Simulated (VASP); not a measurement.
Input:

```xyz
2
Lattice="0.0000 2.8517 2.8517 2.8517 0.0000 2.8517 2.8517 2.8517 0.0000" Properties=species:S:1:pos:R:3 pbc="T T T"
Eu     0.0000     0.0000     0.0000
S      2.8517     2.8517     2.8517
```

All values below come from SCAN meta-GGA, VASP's PBE PAW potentials (set 64) (plane waves; VASP 6.6.1). Run with 520 eV cut-off, 8×8×8 Γ-centred mesh, Gaussian smearing of 0.050 eV, potentials Eu_2 S.

The 4f electrons are frozen in the core of the lanthanide potential, so 4f levels, which can set the real gap, and their magnetism are missing.

**Question.** Estimate the energy per atom (σ→0), pressure, band gap (on the k-mesh) with the smallest direct gap where there is one.

**Answer.** 
```
Property                                      Result
-----------------------------------  ---------------
band gap (on the k-mesh)                     2.12 eV
smallest direct gap (on the k-mesh)          2.54 eV
energy per atom (σ→0)                -28.511 eV/atom
pressure                                    4.65 GPa
```

The compound is EuS in the rock salt structure. This cell is one point of a volume scan, at 0.94 of the reference volume.
